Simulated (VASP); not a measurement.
# LiH in VASP: how settings move the PBE single point, part 2 of 2

The system is LiH, a lower-symmetry cell derived from the CsCl type prototype, a generated structure that needn't be the ground state.

VASP 6.6.1, plane waves, PAW; reference level PBE. The steps go on from the part before.

## (5) Try 3

INCAR reads:

```
ENCUT = 520.000000
SIGMA = 0.020000
GGA = PE
PREC = Accurate
IBRION = -1
ISIF = 2
ISMEAR = -1
NBANDS = 9
NELM = 120
NSW = 0
LASPH = .TRUE.
LCHARG = .FALSE.
LWAVE = .FALSE.
LREAL = .FALSE.
EDIFF = 0.001
```

KPOINTS reads:

```
KPOINTS created by Atomic Simulation Environment
0
Gamma
8 8 8
0 0 0
```

POSCAR reads:

```
Li H
 1.0000000000000000
     2.4706000000000001   -0.0383000000000000    0.0032000000000000
    -0.0383000000000000    2.4367000000000001   -0.0035000000000000
     0.0032000000000000   -0.0035000000000000    2.5367000000000002
 Li  H
   1   1
Cartesian
  2.3938344400000005  2.3551648600000004  2.4935331500000002
  1.3234042700000002  1.1342521200000000  1.2143925200000001
```

Run with:

```sh
$ mpirun -np 1 vasp_std
```

Printed to the terminal (iteration lines stand in OSZICAR):

```text
POSCAR found type information on POSCAR LiH
 POSCAR found :  2 types and       2 ions
 LDA part: xc-table for (Slater+PW92), standard interpolation
 POSCAR, INCAR and KPOINTS ok, starting setup
 FFT: planning ... GRIDC
 FFT: planning ... GRID_SOFT
 FFT: planning ... GRID
 WAVECAR not read
 entering main loop
```

OSZICAR:

```text
N       E                     dE             d eps       ncg     rms          rms(c)
DAV:   1    -0.127557311129E+01   -0.12756E+01   -0.14625E+03  4760   0.407E+02
DAV:   2    -0.585084208163E+01   -0.45753E+01   -0.45124E+01  6633   0.548E+01
DAV:   3    -0.591878884398E+01   -0.67947E-01   -0.67864E-01  5463   0.552E+00
DAV:   4    -0.591925677495E+01   -0.46793E-03   -0.46752E-03  6236   0.353E-01
DAV:   5    -0.591926032063E+01   -0.35457E-05   -0.35456E-05  5004   0.195E-02    0.286E+00
DAV:   6    -0.571728711809E+01    0.20197E+00   -0.16489E-01  5462   0.124E+00    0.142E+00
DAV:   7    -0.564545163022E+01    0.71835E-01   -0.21736E-01  5725   0.157E+00    0.228E-01
DAV:   8    -0.564670190109E+01   -0.12503E-02   -0.43739E-03  5610   0.446E-01    0.538E-02
DAV:   9    -0.564662971329E+01    0.72188E-04   -0.27506E-04  2723   0.583E-02
   1 F= -.56466297E+01 E0= -.56466297E+01  d E =-.470232E-08
```

From OUTCAR:

```text
k-points           NKPTS =    260   k-points in BZ     NKDIM =    260   number of bands    NBANDS=      9

   NELECT =       4.0000    total number of electrons

   dimension x,y,z NGX =    18 NGY =   18 NGZ =   20
   dimension x,y,z NGXF=    36 NGYF=   36 NGZF=   40

  energy-cutoff  :      520.00
  volume of cell :       15.27
      direct lattice vectors                 reciprocal lattice vectors
     2.470600000 -0.038300000  0.003200000     0.404859266  0.006362849 -0.000501943
    -0.038300000  2.436700000 -0.003500000     0.006362849  0.410491916  0.000558348
     0.003200000 -0.003500000  2.536700000    -0.000501943  0.000558348  0.394214357

 k-points in reciprocal lattice and weights: KPOINTS created by Atomic Simulation Env
   0.00000000  0.00000000  0.00000000       0.002
   0.12500000  0.00000000  0.00000000       0.004
   0.25000000  0.00000000  0.00000000       0.004
   0.37500000 -0.00000000  0.00000000       0.004
   0.50000000  0.00000000  0.00000000       0.002
   0.00000000  0.12500000  0.00000000       0.004
   0.12500000  0.12500000  0.00000000       0.004
   0.25000000  0.12500000  0.00000000       0.004
[... 252 more k-points ...]

 E-fermi :   3.9655

 k-point     1 :       0.0000    0.0000    0.0000
  band No.  band energies     occupation
      1     -44.4262      2.00000
      2      -5.2562      2.00000
      3      14.8824      0.00000
      4      15.2101      0.00000
      5      16.6000      0.00000
      6      17.3798      0.00000
      7      18.7474      0.00000
      8      19.5466      0.00000
      9      35.4677      0.00000

 k-point     2 :       0.1250    0.0000    0.0000
  band No.  band energies     occupation
      1     -44.4174      2.00000
      2      -5.0143      2.00000
      3      12.1741      0.00000
      4      15.2550      0.00000
      5      16.5905      0.00000
      6      17.0356      0.00000
      7      19.5305      0.00000
      8      23.4036      0.00000
      9      33.0554      0.00000

 k-point     3 :       0.2500    0.0000    0.0000
  band No.  band energies     occupation
      1     -44.3960      2.00000
      2      -4.3359      2.00000
      3       8.3708      0.00000
      4      16.0869      0.00000
      5      16.3485      0.00000
      6      18.0340      0.00000
      7      20.6183      0.00000
      8      28.7756      0.00000
      9      29.1439      0.00000

 k-point     4 :       0.3750   -0.0000    0.0000
  band No.  band energies     occupation
      1     -44.3745      2.00000
      2      -3.4356      2.00000
      3       5.5417      0.00000
      4      15.6080      0.00000
      5      18.0022      0.00000
      6      19.6370      0.00000
      7      22.4577      0.00000
      8      24.9944      0.00000
      9      26.5926      0.00000

 k-point     5 :       0.5000    0.0000    0.0000
  band No.  band energies     occupation
      1     -44.3656      2.00000
      2      -2.9379      2.00000
      3       4.3991      0.00000
      4      15.4021      0.00000
      5      19.3480      0.00000
      6      20.9039      0.00000
      7      22.9264      0.00000
      8      24.0553      0.00000
      9      25.1332      0.00000

[... the tables of k-points 6 to 260 left out ...]

  Total        0.2599415      0.5036460     -0.3537683     -0.0799203     -0.0058404     -0.0007099
  in kB       27.2784687     52.8530145    -37.1247295     -8.3868966     -0.6128984     -0.0744960
  external PRESSURE =      14.3355846 kB  Pullay stress =       0.0000000 kB

 POSITION                                       TOTAL-FORCE (eV/Angst)
 -----------------------------------------------------------------------------------
      2.39383      2.35516      2.49353         0.030239      0.011900     -0.003495
      1.32340      1.13425      1.21439        -0.030239     -0.011900      0.003495
 -----------------------------------------------------------------------------------
    total drift:                               -0.003493      0.000625      0.000012

  FREE ENERGIE OF THE ION-ELECTRON SYSTEM (eV)
  ---------------------------------------------------
  free  energy   TOTEN  =        -5.6466297133 eV

  energy  without entropy=       -5.6466297086  energy(sigma->0) =       -5.64662971
```

Wall time 12 s (1 MPI rank of Intel Xeon Platinum 8488C, shared host); peak memory 0.14 GiB.

Changed: EDIFF = 0.001. VASP runs to the end. Against the reference the energy moves by less than 0.1 meV/atom.

## (6) Try 4

INCAR reads:

```
ENCUT = 520.000000
SIGMA = 0.020000
EDIFF = 1.00e-07
PREC = Accurate
IBRION = -1
ISIF = 2
ISMEAR = -1
NBANDS = 9
NSW = 0
LASPH = .TRUE.
LCHARG = .FALSE.
LWAVE = .FALSE.
LREAL = .FALSE.
NELM = 76
GGA = QQ
```

KPOINTS reads:

```
KPOINTS created by Atomic Simulation Environment
0
Gamma
8 8 8
0 0 0
```

POSCAR reads:

```
Li H
 1.0000000000000000
     2.4706000000000001   -0.0383000000000000    0.0032000000000000
    -0.0383000000000000    2.4367000000000001   -0.0035000000000000
     0.0032000000000000   -0.0035000000000000    2.5367000000000002
 Li  H
   1   1
Cartesian
  2.3938344400000005  2.3551648600000004  2.4935331500000002
  1.3234042700000002  1.1342521200000000  1.2143925200000001
```

Run with:

```sh
$ mpirun -np 1 vasp_std
```

Printed to the terminal (iteration lines stand in OSZICAR):

```text
POSCAR found type information on POSCAR LiH
 POSCAR found :  2 types and       2 ions
 -----------------------------------------------------------------------------
|                                                                             |
|     EEEEEEE  RRRRRR   RRRRRR   OOOOOOO  RRRRRR      ###     ###     ###     |
|     E        R     R  R     R  O     O  R     R     ###     ###     ###     |
|     E        R     R  R     R  O     O  R     R     ###     ###     ###     |
|     EEEEE    RRRRRR   RRRRRR   O     O  RRRRRR       #       #       #      |
|     E        R   R    R   R    O     O  R   R                               |
|     E        R    R   R    R   O     O  R    R      ###     ###     ###     |
|     EEEEEEE  R     R  R     R  OOOOOOO  R     R     ###     ###     ###     |
|                                                                             |
|     Error: One of the selected functionals does not exist.                  |
|                                                                             |
|       ---->  I REFUSE TO CONTINUE WITH THIS SICK JOB ... BYE!!! <----       |
|                                                                             |
 -----------------------------------------------------------------------------

1
```

Wall time 0.8 s (1 MPI rank of Intel Xeon Platinum 8488C, shared host).

Changed: GGA = QQ. VASP stops before the first electronic step. Its message: «Error: One of the selected functionals does not exist. ---->  I REFUSE TO CONTINUE WITH THIS SICK JOB ... BYE!!! <----
»

The word after GGA names no functional that VASP knows.

Remedy: use a listed word, such as PE or PS.

## (7) Side by side

The summary covers parts 1 to 2.

| run | changed | ending | energy change (meV/atom) | pressure (GPa) | gap on the mesh (eV; negative: overlap) | electronic steps | time | usable |
| --- | --- | --- | --- | --- | --- | --- | --- | --- |
| ref. | – | converged | 0 | 1.4 | 0.52 | 11 | 13 s | yes |
| 1 | ISMEAR = 1, SIGMA = 0.1, PREC = Single, NELECT = 4.5, NELM = 52 | converged | – | 36.0 | – | 12 | 14 s | no |
| 2 | ISPIN = 2, MAGMOM = 2 2 | converged | 0.0 | 1.4 | – | 17 | 38 s | yes |
| 3 | EDIFF = 0.001 | converged | 0.0 | 1.4 | 0.52 | 9 | 12 s | yes |
| 4 | GGA = QQ | refused | – | – | – | – | 0.8 s | no |

Of 4 altered inputs, 1 gave no result, 1 ended normally on a faulty or unsound input, 2 gave usable results.
